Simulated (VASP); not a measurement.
The input files of a VASP run:

### KPOINTS
```
kpoints
0
Gamma
7 7 7
0 0 0
```

INCAR:
```
SYSTEM = SrCl2
PREC = Accurate
ENCUT = 300
EDIFF = 1E-6
NELM = 100
ALGO = Normal
LREAL = .FALSE.
LASPH = .TRUE.
ISMEAR = -1
SIGMA = 0.01
GGA = PE
LMAXMIX = 4
LWAVE = .FALSE.
LCHARG = .FALSE.
ISIF = 2
```

File POSCAR:
```
SrCl2
1
    0.0000000000     3.4997450000     3.4997450000
    3.4997450000     0.0000000000     3.4997450000
    3.4997450000     3.4997450000     0.0000000000
Sr Cl
1 2
Direct
 -0.0028860000   0.0010570000   0.0027080000
  0.7412670000   0.7531420000   0.7469650000
  0.2616190000   0.2458020000   0.2503270000
```

POTCAR, in this order: Sr_sv Cl (PBE.64 set). Program: vasp_std.

Q: Write an equivalent input for Quantum ESPRESSO's pw.x.

A: One equivalent input (not run):
```
&CONTROL
  calculation = 'scf'
  pseudo_dir = './pseudo'
  outdir = './out'
  tprnfor = .true.
  tstress = .true.
/
&SYSTEM
  ibrav = 0
  nat = 3
  ntyp = 2
  ecutwfc = 68
  occupations = 'smearing'
  smearing = 'fermi-dirac'
  degauss = 0.000735
  input_dft = 'pbe'
/
&ELECTRONS
  conv_thr = 7.3e-08
  electron_maxstep = 100
/
ATOMIC_SPECIES
  Sr 87.620 Sr.upf
  Cl 35.450 Cl.upf
CELL_PARAMETERS angstrom
     0.0000000    3.4997450    3.4997450
     3.4997450    0.0000000    3.4997450
     3.4997450    3.4997450    0.0000000
ATOMIC_POSITIONS crystal
  Sr  -0.0028860  0.0010570  0.0027080
  Cl   0.7412670  0.7531420  0.7469650
  Cl   0.2616190  0.2458020  0.2503270
K_POINTS automatic
  7 7 7 0 0 0
```
The two are equivalent in intent, not identical: the potentials are each code's own (VASP's PAW set, PseudoDojo norm-conserving files in pw.x), so ENCUT and ecutwfc are chosen apart and not converted; conv_thr bounds pw.x's estimated SCF error, while EDIFF bounds the energy change between steps.

The structure comes from a computed database's SrCl2 entry; how it stands against other phases isn't given here. The cell was not relaxed at this level, atoms are displaced from their ideal sites.
